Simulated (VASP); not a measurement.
# V in VASP: single point with PBE

Aim: the single point of V with PBE.

All numbers are computed with VASP 6.6.1; they aren't measurements. Logs are shortened: lines on timing, memory, paths and dates and some standing lists are left out, and cuts for length are marked.

**1. The cell of the first run**

The cell holds a slab with vacuum, 14 atoms: a = 9.060 Å, b = 3.020 Å, c = 23.040 Å, α = 90.00°, β = 90.00°, γ = 90.00°.

**2. Single point, PBE**

Input file INCAR:

```
SYSTEM = V
  ALGO = Normal
  DIPOL = 0.5 0.5 0.486
  EDIFF = 1E-6
  ENCUT = 520
  GGA = PE
  IDIPOL = 3
  ISIF = 2
  ISMEAR = -1
  KPAR = 4
  LASPH = .True.
  LCHARG = .True.
  LDIPOL = .True.
  LREAL = .False.
  LVACPOTAV = .True.
  LVHAR = .True.
  LWAVE = .False.
  NBANDS = 104
  NELM = 100
  PREC = Accurate
  SIGMA = 0.05
```

Input file KPOINTS:

```
k-points
0
Gamma
  8 20 1
  0 0 0
```

Input file POSCAR:

```
V
1.0
    9.0600000000      0.0000000000      0.0000000000
    0.0000000000      3.0200000000      0.0000000000
    0.0000000000      0.0000000000     23.0400000000
V
14
Direct
    0.0000000017      0.0000000000      0.3689236111
    0.3333333317      0.0000000000      0.3689236111
    0.6666666667      0.0000000000      0.3689236111
    0.1666666667      0.5000000000      0.4344618056
    0.5000000017      0.5000000000      0.4344618056
    0.8333333317      0.5000000000      0.4344618056
   -0.0004298374      0.0000000000      0.4940289761
    0.3337631708      0.0000000000      0.4940289761
    0.6666666667      0.0000000000      0.4979976471
    0.1666666667      0.5000000000      0.5574272955
    0.4955118540      0.5000000000      0.5607783923
    0.8378214793      0.5000000000      0.5607783923
    0.0039858994      0.0000000000      0.6118147526
    0.3293474339      0.0000000000      0.6118147526
```

Potentials or basis: VASP PAW PBE potentials, release 64 (V_sv).

Command:

```console
$ cat potpaw_PBE.64/V_sv/POTCAR > POTCAR
$ mpirun -np 4 vasp_std > vasp.out
```

OUTCAR:

```text
SYSTEM = V
   EDIFF = 1E-6
   ENCUT = 520
   GGA = PE
   ISIF = 2
   ISMEAR = -1
   LASPH = .True.
   LREAL = .False.
   NELM = 100
   PREC = Accurate

 ion  position               nearest neighbor table
   1  0.000  0.000  0.369-   4 2.62   4 2.62   6 2.62   6 2.62   7 2.88
   2  0.333  0.000  0.369-   4 2.62   4 2.62   5 2.62   5 2.62   8 2.88
   3  0.667  0.000  0.369-   6 2.62   6 2.62   5 2.62   5 2.62
   4  0.167  0.500  0.434-   8 2.54   8 2.54   7 2.54   7 2.54   2 2.62   2 2.62   1 2.62   1 2.62
                            10 2.83
   5  0.500  0.500  0.434-   8 2.54   8 2.54   9 2.59   9 2.59   3 2.62   3 2.62   2 2.62   2 2.62
                            11 2.91
   6  0.833  0.500  0.434-   7 2.54   7 2.54   9 2.59   9 2.59   3 2.62   3 2.62   1 2.62   1 2.62
                            12 2.91
   7  1.000  0.000  0.494-   6 2.54   6 2.54   4 2.54   4 2.54  10 2.59  10 2.59  12 2.61  12 2.61
                            13 2.71   1 2.88
   8  0.334  0.000  0.494-   5 2.54   5 2.54   4 2.54   4 2.54  10 2.59  10 2.59  11 2.61  11 2.61
                            14 2.71   2 2.88
   9  0.667  0.000  0.498-   6 2.59   6 2.59   5 2.59   5 2.59  12 2.60  12 2.60  11 2.60  11 2.60

  10  0.167  0.500  0.557-  14 2.45  14 2.45  13 2.45  13 2.45   8 2.59   8 2.59   7 2.59   7 2.59
                             4 2.83
  11  0.496  0.500  0.561-  14 2.43  14 2.43   9 2.60   9 2.60   8 2.61   8 2.61   5 2.91
  12  0.838  0.500  0.561-  13 2.43  13 2.43   9 2.60   9 2.60   7 2.61   7 2.61   6 2.91
  13  0.004  0.000  0.612-  12 2.43  12 2.43  10 2.45  10 2.45   7 2.71
  14  0.329  0.000  0.612-  11 2.43  11 2.43  10 2.45  10 2.45   8 2.71

  LATTYP: Found a simple orthorhombic cell.
 ALAT       =     3.0200000000
 B/A-ratio  =     3.0000000000
 C/A-ratio  =     7.6291390728

  Lattice vectors:

 A1 = (   0.0000000000,  -3.0200000000,   0.0000000000)
 A2 = (   9.0600000000,   0.0000000000,   0.0000000000)
 A3 = (   0.0000000000,   0.0000000000,  23.0400000000)

Analysis of symmetry for initial positions (statically):
=====================================================================
 Subroutine PRICEL returns:
 Original cell was already a primitive cell.

 Routine SETGRP: Setting up the symmetry group for a
 simple orthorhombic supercell.

 Subroutine GETGRP returns: Found  4 space group operations
 (whereof  2 operations were pure point group operations)
 out of a pool of  8 trial point group operations.

The static configuration has the point symmetry C_1h.
 The point group associated with its full space group is C_2v.

Analysis of symmetry for dynamics (positions and initial velocities):
=====================================================================
 Subroutine PRICEL returns:
 Original cell was already a primitive cell.

 Routine SETGRP: Setting up the symmetry group for a
 simple orthorhombic supercell.
[... 152 lines left out ...]
  Fermi-wavevector in a.u.,A,eV,Ry     =   1.081997  2.044678 15.928581  1.170718
  Thomas-Fermi vector in A             =   2.218028
   LORBIT       =      0    0 simple, 1 ext, 2 COOP (PROOUT), +10 PAW based schemes
   GGA     = PE    functional components
[... 5 lines left out ...]
 non-spin polarized calculation
  energy-cutoff  :      520.00
  volume of cell :      630.40
 maximum number of plane-waves:     17054
 NGX is ok and might be reduce to    70
   NGX = 33   NGY = 11   NGZ = 85

 dipolmoment           0.000000      0.000000      0.007697 electrons x Angstroem

 number of electron     181.9999955 magnetization

 dipolmoment           0.000000      0.000000     -0.030153 electrons x Angstroem

 Free energy of the ion-electron system (eV)
  ---------------------------------------------------
  ext. energy  EPLUGINS =         0.00000000
  ---------------------------------------------------
  free energy    TOTEN  =      -116.65418259 eV

  energy without entropy =     -116.49452323  energy(sigma->0) =     -116.57435291

 E-fermi :   0.4607     XC(G=0):  -4.8782

 val. band max:        0.4569509868   @ k =   0.5000   0.4000   0.0000
 cond. band min:       0.4662244714   @ k =   0.1250   0.1000   0.0000
 fundamental gap:      0.0092734846
 Fermi energy:         0.4606984207

 k-point     1 :       0.0000    0.0000    0.0000
  band No.  band energies     occupation
      1     -63.8080      2.00000
      2     -63.7922      2.00000
      3     -63.7831      2.00000
      4     -63.4494      2.00000
      5     -63.4051      2.00000
      6     -63.3387      2.00000
[... 2533 lines left out ...]
    102       1.3037      0.00000
    103       1.3748      0.00000

 [... further k-points ...]

 [bands above 103 left out]

------------------------ aborting loop because EDIFF is reached ----------------------------------------

  FORCE on cell =-STRESS in cart. coord.  units (eV):
  Direction    XX          YY          ZZ          XY          YZ          ZX
  --------------------------------------------------------------------------------------
  -------------------------------------------------------------------------------------
  Total      -10.7378247     -9.4012808     -0.3590013      0.0000000      0.0000000      0.0000000
  in kB      -27.2903606    -23.8935121     -0.9124077      0.0000000      0.0000000      0.0000000
  external PRESSURE =     -17.3654268 kB  Pullay stress =       0.0000000 kB

 VOLUME and BASIS-vectors are now :
 -----------------------------------------------------------------------------
  energy-cutoff  :      520.00
  volume of cell :      630.40
      direct lattice vectors                 reciprocal lattice vectors
     9.060000000  0.000000000  0.000000000     0.110375276  0.000000000  0.000000000
     0.000000000  3.020000000  0.000000000     0.000000000  0.331125828  0.000000000
     0.000000000  0.000000000 23.040000000     0.000000000  0.000000000  0.043402778

 POSITION                                       TOTAL-FORCE (eV/Angst)
 -----------------------------------------------------------------------------------
      0.00000      0.00000      8.50000        -0.011386      0.000000      1.050733
      3.02000      0.00000      8.50000         0.011386      0.000000      1.050733
      6.04000      0.00000      8.50000        -0.000000      0.000000      1.137451
      1.51000      1.51000     10.01000        -0.000000      0.000000     -1.939467
      4.53000      1.51000     10.01000         0.170220      0.000000     -1.255858
      7.55000      1.51000     10.01000        -0.170220      0.000000     -1.255858
      9.05611      0.00000     11.38243         0.011785      0.000000     -0.045634
      3.02389      0.00000     11.38243        -0.011785      0.000000     -0.045634
      6.04000      0.00000     11.47387        -0.000000      0.000000      0.038565
      1.51000      1.51000     12.84312        -0.000000      0.000000     -0.007190
      4.48934      1.51000     12.92033         0.213774      0.000000      0.210917
      7.59066      1.51000     12.92033        -0.213774      0.000000      0.210917
      0.03611      0.00000     14.09621        -0.066462      0.000000      0.425164
      2.98389      0.00000     14.09621         0.066462      0.000000      0.425164
 -----------------------------------------------------------------------------------
    total drift:                               -0.000052      0.000000      0.000659

  FREE ENERGIE OF THE ION-ELECTRON SYSTEM (eV)
  ---------------------------------------------------
  free  energy   TOTEN  =      -116.6541825867 eV

  energy  without entropy=     -116.4945232341  energy(sigma->0) =     -116.57435291

 vacuum level on the upper side and lower side of the slab         4.117         4.316
```

stdout:

```text
POSCAR found type information on POSCAR V
 POSCAR found :  1 types and      14 ions
 scaLAPACK will be used
 LDA part: xc-table for (Slater+PW92), standard interpolation
 POSCAR, INCAR and KPOINTS ok, starting setup
 FFT: planning ... GRIDC
 FFT: planning ... GRID_SOFT
 FFT: planning ... GRID
 WAVECAR not read
 entering main loop
 -----------------------------------------------------------------------------
|                                                                             |
|           W    W    AA    RRRRR   N    N  II  N    N   GGGG   !!!           |
|           W    W   A  A   R    R  NN   N  II  NN   N  G    G  !!!           |
|           W    W  A    A  R    R  N N  N  II  N N  N  G       !!!           |
|           W WW W  AAAAAA  RRRRR   N  N N  II  N  N N  G  GGG   !            |
|           WW  WW  A    A  R   R   N   NN  II  N   NN  G    G                |
|           W    W  A    A  R    R  N    N  II  N    N   GGGG   !!!           |
|                                                                             |
|     Did not find any points to average over, which means that no vacuum     |
|     field-free region was found. Please increase the size of  your cell     |
|     in the dimension of the dipole correction to obtain accurate            |
|     workfunction values.                                                    |
|                                                                             |
 -----------------------------------------------------------------------------
```

Wall time 77 min (4 MPI ranks of AMD EPYC 7R43 (Zen 3), shared host); peak memory 2.2 GiB.

What came out:

| Item | Value |
| --- | --- |
| Free energy | -116.6542 eV |
| Largest force | 1.939 eV/Å |
| Band gap on the k mesh | zero (band 91 reaches 0.60 eV, above the bottom of band 92 at 0.29 eV) |

Forces on the atoms (eV/Å):
```
V   -0.011  0.000  1.051
V    0.011  0.000  1.051
V    0.000  0.000  1.137
V    0.000  0.000 -1.939
V    0.170  0.000 -1.256
V   -0.170  0.000 -1.256
V    0.012  0.000 -0.046
V   -0.012  0.000 -0.046
V    0.000  0.000  0.039
V    0.000  0.000 -0.007
V    0.214  0.000  0.211
V   -0.214  0.000  0.211
V   -0.066  0.000  0.425
V    0.066  0.000  0.425
```

Levels at points of the mesh, in eV from the Fermi level:
```tsv
k point	band 87	band 88	band 89	band 90	band 91	band 92	band 93	band 94	band 95	band 96
(0.00, 0.00, 0.00)	-0.09	-0.04	0.01	0.06	0.12	0.22	0.26	0.33	0.37	0.41
(0.50, 0.00, 0.00)	-0.18	-0.17	-0.14	-0.11	0.05	0.07	0.16	0.30	0.42	0.48
(0.00, 0.50, 0.00)	-0.48	-0.44	-0.41	-0.34	-0.18	0.09	0.40	0.43	0.46	0.56
(0.50, 0.50, 0.00)	-0.36	-0.14	-0.13	-0.09	0.06	0.06	0.24	0.29	0.41	0.43
```
